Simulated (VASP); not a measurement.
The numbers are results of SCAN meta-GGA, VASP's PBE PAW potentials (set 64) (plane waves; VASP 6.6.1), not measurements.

A VASP calculation is set up with these files.

POSCAR:
```
ZrN
2.2910920
  0.0000000000   1.0000000725   1.0000000725
  1.0000000725   0.0000000000   1.0000000725
  1.0000000725   1.0000000725   0.0000000000
Zr N
1 1
Direct
  0.0000000000   0.0000000000   0.0000000000
  0.5000000000   0.5000000000   0.5000000000
```

File KPOINTS:
```
Automatic mesh
0
Gamma
14 14 14
0 0 0
```

**INCAR**
```
SYSTEM = ZrN
PREC = Accurate
ENCUT = 520
EDIFF = 1E-7
NELM = 100
ALGO = Normal
LREAL = .FALSE.
LASPH = .TRUE.
ISMEAR = 1
SIGMA = 0.1
METAGGA = SCAN
LMIXTAU = .TRUE.
LMAXMIX = 4
LWAVE = .FALSE.
LCHARG = .FALSE.
ISIF = 2
```

POTCAR, in this order: Zr_sv N (PBE.64 set). Program: vasp_std.

The run wrote:

### OSZICAR
```
       N       E                     dE             d eps       ncg     rms          rms(c)
DAV:   1     0.106223995712E+03    0.10622E+03   -0.98194E+03  2496   0.145E+03
DAV:   2    -0.472230955184E+02   -0.15345E+03   -0.14576E+03  2940   0.384E+02
DAV:   3    -0.549801315946E+02   -0.77570E+01   -0.75707E+01  3696   0.814E+01
DAV:   4    -0.553080675511E+02   -0.32794E+00   -0.32750E+00  3368   0.146E+01
DAV:   5    -0.553155497482E+02   -0.74822E-02   -0.74806E-02  3448   0.187E+00    0.242E+01
DAV:   6    -0.419711355958E+02    0.13344E+02   -0.15822E+01  3184   0.397E+01    0.886E+00
DAV:   7    -0.441404526044E+02   -0.21693E+01   -0.25083E+00  3168   0.144E+01    0.464E+00
DAV:   8    -0.438822445259E+02    0.25821E+00   -0.54383E-01  2944   0.878E+00    0.137E+00
DAV:   9    -0.439290144753E+02   -0.46770E-01   -0.19142E-01  2860   0.459E+00    0.538E-01
DAV:  10    -0.439539936397E+02   -0.24979E-01   -0.10912E-01  2884   0.335E+00    0.216E-01
DAV:  11    -0.439701284205E+02   -0.16135E-01   -0.18665E-02  2652   0.182E+00    0.110E-01
DAV:  12    -0.439748161090E+02   -0.46877E-02   -0.70047E-03  2948   0.903E-01    0.300E-02
DAV:  13    -0.439744897122E+02    0.32640E-03   -0.33441E-03  3524   0.619E-01    0.779E-02
DAV:  14    -0.439743299442E+02    0.15977E-03   -0.81337E-04  3324   0.290E-01    0.276E-02
DAV:  15    -0.439745325708E+02   -0.20263E-03   -0.22619E-04  2896   0.182E-01    0.169E-02
DAV:  16    -0.439745278614E+02    0.47094E-05   -0.20506E-05  3828   0.419E-02    0.909E-03
DAV:  17    -0.439745060101E+02    0.21851E-04   -0.51321E-06  3060   0.290E-02    0.422E-03
DAV:  18    -0.439745123355E+02   -0.63254E-05   -0.99364E-07  2704   0.153E-02    0.274E-03
DAV:  19    -0.439745120994E+02    0.23612E-06   -0.13019E-07  2188   0.366E-03    0.247E-03
DAV:  20    -0.439745156864E+02   -0.35870E-05   -0.43459E-07  2536   0.998E-03    0.711E-04
DAV:  21    -0.439745148007E+02    0.88568E-06   -0.61062E-08  1384   0.336E-03    0.472E-04
DAV:  22    -0.439745146905E+02    0.11025E-06   -0.10654E-08  1308   0.115E-03    0.169E-04
DAV:  23    -0.439745146952E+02   -0.47826E-08   -0.45900E-09  1316   0.534E-04
   1 F= -.43974515E+02 E0= -.43974249E+02  d E =-.796869E-03
```

File OUTCAR:
```
------------------------ aborting loop because EDIFF is reached ----------------------------------------
  FORCE on cell =-STRESS in cart. coord.  units (eV):
  Direction    XX          YY          ZZ          XY          YZ          ZX
  --------------------------------------------------------------------------------------
  Total        0.0153131      0.0153131      0.0153131      0.0000000     -0.0000000      0.0000000
  in kB        1.0200393      1.0200393      1.0200393      0.0000000     -0.0000000      0.0000000
  external PRESSURE =       1.0200393 kB  Pullay stress =       0.0000000 kB
  volume of cell :       24.05
      direct lattice vectors                 reciprocal lattice vectors
     0.000000000  2.291092166  2.291092166    -0.218236528  0.218236528  0.218236528
     2.291092166  0.000000000  2.291092166     0.218236528 -0.218236528  0.218236528
     2.291092166  2.291092166  0.000000000     0.218236528  0.218236528 -0.218236528
 POSITION                                       TOTAL-FORCE (eV/Angst)
 -----------------------------------------------------------------------------------
      0.00000      0.00000      0.00000         0.000000      0.000000     -0.000000
      2.29109      2.29109      2.29109        -0.000000     -0.000000      0.000000
 -----------------------------------------------------------------------------------
    total drift:                                0.000000     -0.000000     -0.000000
  FREE ENERGIE OF THE ION-ELECTRON SYSTEM (eV)
  ---------------------------------------------------
  free  energy   TOTEN  =       -43.9745146952 eV

  energy  without entropy=      -43.9737178258  energy(sigma->0) =      -43.97424907
```
(Selected blocks of OUTCAR.)

File OUTCAR:
```
 val. band max:       12.1723333801   @ k =   0.5000   0.2143   0.0000

 cond. band min:      12.1878871587   @ k =   0.3571   0.1429   0.0714


 Fermi energy:        12.1760744844

 k-point     1 :       0.0000    0.0000    0.0000
  band No.  band energies     occupation
      1     -39.4262      2.00000
      2     -16.2607      2.00000
      3     -16.2607      2.00000
      4     -16.2607      2.00000
      5      -5.3394      2.00000
      6       9.1576      2.00000
      7       9.1576      2.00000
      8       9.1576      2.00000
      9      11.7731      2.00000
     10      11.7731      2.00000
     11      11.7731      2.00000
     12      13.8523     -0.00000

 k-point     2 :       0.0714    0.0000    0.0000
  band No.  band energies     occupation
      1     -39.4191      2.00000
      2     -16.3278      2.00000
      3     -16.2653      2.00000
      4     -16.2653      2.00000
      5      -5.2332      2.00000
      6       8.7209      2.00000
      7       8.8617      2.00000
      8       8.8617      2.00000
      9      11.9197      2.00174
     10      11.9318      2.00298
     11      11.9318      2.00298
     12      14.2361      0.00000

 k-point     3 :       0.1429    0.0000    0.0000
  band No.  band energies     occupation
      1     -39.3990      2.00000
      2     -16.5108      2.00000
      3     -16.2783      2.00000
      4     -16.2783      2.00000
      5      -4.9366      2.00000
      6       7.7562      2.00000
      7       8.2145      2.00000
      8       8.2146      2.00000
      9      12.2007      0.59633
     10      12.3405     -0.04207
     11      12.3405     -0.04207
     12      15.1946      0.00000

 k-point     4 :       0.2143    0.0000    0.0000
  band No.  band energies     occupation
      1     -39.3698      2.00000
      2     -16.7636      2.00000
      3     -16.2969      2.00000
      4     -16.2968      2.00000
      5      -4.5076      2.00000
      6       6.6666      2.00000
...
```

The compound is ZrN in the rock salt structure. It was relaxed first. The electron count is odd and the run is not spin-polarised, which forces a metal.
